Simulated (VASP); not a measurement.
# YScBr2O2 (P4mm) in VASP: single point with r2SCAN

Aim: the single point of YScBr2O2 with r2SCAN.

Everything below comes from runs of VASP 6.6.1. Logs are shortened: lines on timing, memory, paths and dates and some standing lists are left out, and cuts for length are marked.

**1. The cell of the first run**

It takes space group P4mm (No. 99, tetragonal). Conventional cell: a = 3.725 Å, b = 3.725 Å, c = 8.571 Å, α = 90.00°, β = 90.00°, γ = 90.00°. Sc (site symmetry 4mm) has 4 O at 2.10 Å within 2.8 Å. Within 2.9 Å of Y (site symmetry 4mm) lie 4 O at 2.21 Å. Br (site symmetry 4mm) has 4 Y at 3.10 Å and 4 O at 3.39 Å and 8 Br at 3.72 to 4.05 Å and 1 Sc at 3.80 Å within 4.1 Å. Within 4.1 Å of Br (site symmetry 4mm) lie 4 Sc at 3.13 Å and 4 O at 3.25 Å and 8 Br at 3.72 to 4.05 Å and 1 Y at 3.84 Å. O (site symmetry 2mm) has 2 Sc at 2.10 Å and 2 Y at 2.21 Å and 4 O at 2.63 Å within 2.8 Å.

**2. Single point, r2SCAN**

Input file POSCAR:

```
YScBr2O2
1.0
    3.7248483168      0.0000000000      0.0000000000
    0.0000000000      3.7248483168      0.0000000000
    0.0000000000      0.0000000000      8.5707995621
Sc Y Br O
1 1 2 2
Direct
    0.0000000000      0.5000000000      0.1204920848
    0.5000000000      0.0000000000      0.8692863365
    0.0000000000      0.5000000000      0.6775549417
    0.5000000000      0.0000000000      0.3178326638
    0.0000000000      0.0000000000      0.0074169866
    0.5000000000      0.5000000000      0.0074169866
```

Input file INCAR.step1:

```
  PREC = Accurate
  ENCUT = 520
  ISMEAR = 0
  SIGMA = 0.01
  LREAL = False
  LASPH = True
  NELM = 80
  NBANDS = 33
  GGA = PE
  ALGO = Normal
  EDIFF = 1E-4
  LWAVE = True
  LCHARG = False
```

Input file INCAR.step2:

```
  PREC = Accurate
  ENCUT = 520
  EDIFF = 1E-6
  ISMEAR = 0
  SIGMA = 0.01
  LREAL = False
  LASPH = True
  NELM = 80
  ALGO = Normal
  ISIF = 2
  LWAVE = False
  LCHARG = False
  METAGGA = R2SCAN
  LMIXTAU = True
  NBANDS = 33
  ISTART = 1
```

Input file KPOINTS:

```
regular mesh
0
Gamma
  6 6 4
```

Potentials or basis: VASP PAW PBE potentials, release 64 (Sc_sv, Y_sv, Br, O).

Run with:

```bash
cat potpaw_PBE.64/Sc_sv/POTCAR potpaw_PBE.64/Y_sv/POTCAR potpaw_PBE.64/Br/POTCAR potpaw_PBE.64/O/POTCAR > POTCAR
cp INCAR.step1 INCAR
mpirun -np 1 vasp_std > vasp.out
cp INCAR.step2 INCAR
mpirun -np 1 vasp_std > vasp.out
```

OUTCAR:

```text
PREC = Accurate
   ENCUT = 520
   EDIFF = 1E-6
   ISMEAR = 0
   LREAL = False
   LASPH = True
   NELM = 80
   ISIF = 2
   METAGGA = R2SCAN
   ISTART = 1

 ion  position               nearest neighbor table
   1  0.000  0.500  0.120-   5 2.10   6 2.10   5 2.10   6 2.10   2 3.40   2 3.40   2 3.40   2 3.40

   2  0.500  0.000  0.869-   5 2.21   6 2.21   6 2.21   5 2.21   3 3.10   3 3.10   3 3.10   3 3.10
                             1 3.40   1 3.40   1 3.40   1 3.40
   3  0.000  0.500  0.678-   2 3.10   2 3.10   2 3.10   2 3.10
   4  0.500  0.000  0.318-
   5  0.000  0.000  0.007-   1 2.10   1 2.10   2 2.21   2 2.21
   6  0.500  0.500  0.007-   1 2.10   1 2.10   2 2.21   2 2.21

  LATTYP: Found a simple tetragonal cell.
 ALAT       =     3.7248483168
 C/A-ratio  =     2.3009794851

  Lattice vectors:

 A1 = (   3.7248483168,   0.0000000000,   0.0000000000)
 A2 = (   0.0000000000,   3.7248483168,   0.0000000000)
 A3 = (   0.0000000000,   0.0000000000,   8.5707995621)

Analysis of symmetry for initial positions (statically):
=====================================================================
 Subroutine PRICEL returns:
 Original cell was already a primitive cell.

 Routine SETGRP: Setting up the symmetry group for a
 simple tetragonal supercell.

 Subroutine GETGRP returns: Found  8 space group operations
 (whereof  4 operations were pure point group operations)
 out of a pool of 16 trial point group operations.

The static configuration has the point symmetry C_2v.
 The point group associated with its full space group is C_4v.

Analysis of symmetry for dynamics (positions and initial velocities):
=====================================================================
 Subroutine PRICEL returns:
 Original cell was already a primitive cell.

 Routine SETGRP: Setting up the symmetry group for a
 simple tetragonal supercell.

 Subroutine GETGRP returns: Found  8 space group operations
 (whereof  4 operations were pure point group operations)
 out of a pool of 16 trial point group operations.

The dynamic configuration has the point symmetry C_2v.
 The point group associated with its full space group is C_4v.

 Subroutine INISYM returns: Found  8 space group operations
 (whereof  4 operations are pure point group operations),
 and found     1 'primitive' translations

----------------------------------------------------------------------------------------

[... 102 lines left out ...]
   EDIFFG = 0.1E-04   stopping-criterion for IOM
   NSW    =      0    number of steps for IOM
   IBRION =     -1    ionic relax: 0-MD 1-quasi-New 2-CG
   NFREE  =      0    steps in history (QN), initial steepest desc. (CG)
   ISIF   =      2    stress and relaxation
   ISYM   =      2    0-nonsym 1-usesym 2-fastsym
   POTIM  = 0.5000    time-step for ionic-motion
   TEBEG  =    0.0;   TEEND  =   0.0 temperature during run
   PSTRESS=    0.0 pullay stress
   NELECT =      48.0000    total number of electrons
   NUPDOWN=      -1.0000    fix difference up-down
   EMIN   =  10.00;   EMAX   =-10.00  energy-range for DOS
   EFERMI =   0.00;   METHOD = LEGACY
   ISMEAR =     0;   SIGMA  =   0.01  broadening in eV -4-tet -1-fermi 0-gaus
   EFERMI_NEDOS =   21; number of points for ismear=-14 and -15
   IALGO  =     38    algorithm
   IMIX   =      4    mixing-type and parameters
     AMIX     =   0.40;   BMIX     =  1.00
     AMIX_MAG =   1.60;   BMIX_MAG =  1.00
  volume/ion in A,a.u.               =      19.82       133.75
  Fermi-wavevector in a.u.,A,eV,Ry     =   1.209880  2.286342 19.916349  1.463810
  Thomas-Fermi vector in A             =   2.345444
   LORBIT       =      0    0 simple, 1 ext, 2 COOP (PROOUT), +10 PAW based schemes
   METAGGA = R2SCAN    functional components
   LHFCALC =     F    Hartree Fock is set to
   AEXX    =    0.0000 exact exchange contribution
   IVDW    =     0    specifies the selected vdW correction
   LEPSILON=     F    determine dielectric tensor
   LRPA    =     F    only Hartree local field effects (RPA)
 non-spin polarized calculation
 Gauss-broadening in eV      SIGMA  =   0.01
  energy-cutoff  :      520.00
  volume of cell :      118.92
 maximum number of plane-waves:      3222
 NGX is ok and might be reduce to    28
   NGX = 13   NGY = 13   NGZ = 31

 number of electron      47.9999988 magnetization

 Free energy of the ion-electron system (eV)
  ---------------------------------------------------
  ext. energy  EPLUGINS =         0.00000000
  ---------------------------------------------------
  free energy    TOTEN  =       -88.76469558 eV

  energy without entropy =      -88.76469558  energy(sigma->0) =      -88.76469558

 E-fermi :   1.4072     XC(G=0): -10.0111

 val. band max:        1.3423109687   @ k =   0.5000   0.0000   0.5000
 cond. band min:       5.1171937302   @ k =   0.5000   0.3333   0.0000
 fundamental gap:      3.7748827615
 Fermi energy:         1.4072349074

 k-point     1 :       0.0000    0.0000    0.0000
  band No.  band energies     occupation
      1     -49.0389      2.00000
      2     -40.6059      2.00000
      3     -26.8360      2.00000
      4     -26.6070      2.00000
      5     -26.6070      2.00000
      6     -20.5448      2.00000
[... 853 lines left out ...]
     32       8.1059      0.00000
     33       8.4817      0.00000

 [... further k-points ...]

------------------------ aborting loop because EDIFF is reached ----------------------------------------

  FORCE on cell =-STRESS in cart. coord.  units (eV):
  Direction    XX          YY          ZZ          XY          YZ          ZX
  --------------------------------------------------------------------------------------
  -------------------------------------------------------------------------------------
  Total        0.3104644      0.3104644      0.1921154      0.0000000      0.0000000      0.0000000
  in kB        4.1829614      4.1829614      2.5884169      0.0000000      0.0000000      0.0000000
  external PRESSURE =       3.6514466 kB  Pullay stress =       0.0000000 kB

 VOLUME and BASIS-vectors are now :
 -----------------------------------------------------------------------------
  energy-cutoff  :      520.00
  volume of cell :      118.92
      direct lattice vectors                 reciprocal lattice vectors
     3.724848317  0.000000000  0.000000000     0.268467308  0.000000000  0.000000000
     0.000000000  3.724848317  0.000000000     0.000000000  0.268467308  0.000000000
     0.000000000  0.000000000  8.570799562     0.000000000  0.000000000  0.116675229

 POSITION                                       TOTAL-FORCE (eV/Angst)
 -----------------------------------------------------------------------------------
      0.00000      1.86242      1.03271         0.000000      0.000000      0.181113
      1.86242      0.00000      7.45048         0.000000      0.000000     -0.040149
      0.00000      1.86242      5.80719         0.000000      0.000000     -0.002893
      1.86242      0.00000      2.72408         0.000000      0.000000      0.007913
      0.00000      0.00000      0.06357         0.000000      0.000000     -0.072992
      1.86242      1.86242      0.06357         0.000000      0.000000     -0.072992
 -----------------------------------------------------------------------------------
    total drift:                                0.000000     -0.000000     -0.003654

  FREE ENERGIE OF THE ION-ELECTRON SYSTEM (eV)
  ---------------------------------------------------
  free  energy   TOTEN  =       -88.7646955813 eV

  energy  without entropy=      -88.7646955813  energy(sigma->0) =      -88.76469558
```

It took 6.2 min on 1 thread of Intel Xeon Platinum 8488C (Sapphire Rapids), shared host; peak memory 0.32 GiB.

Results:

```yaml
Free_energy: -88.7647 eV
Pressure: 0.4 GPa
Largest_force: 0.181 eV/Å
Band_gap_on_the_k_mesh: 3.77 eV (least direct gap 4.29 eV)
```

Forces on the atoms (eV/Å):
```
Sc   0.000  0.000  0.181
Y    0.000  0.000 -0.040
Br   0.000  0.000 -0.003
Br   0.000  0.000  0.008
O    0.000  0.000 -0.073
O    0.000  0.000 -0.073
```

Caveat: the PAW data sets were made with another functional, which shifts forces and pressure a little. A k mesh can miss the band edges.
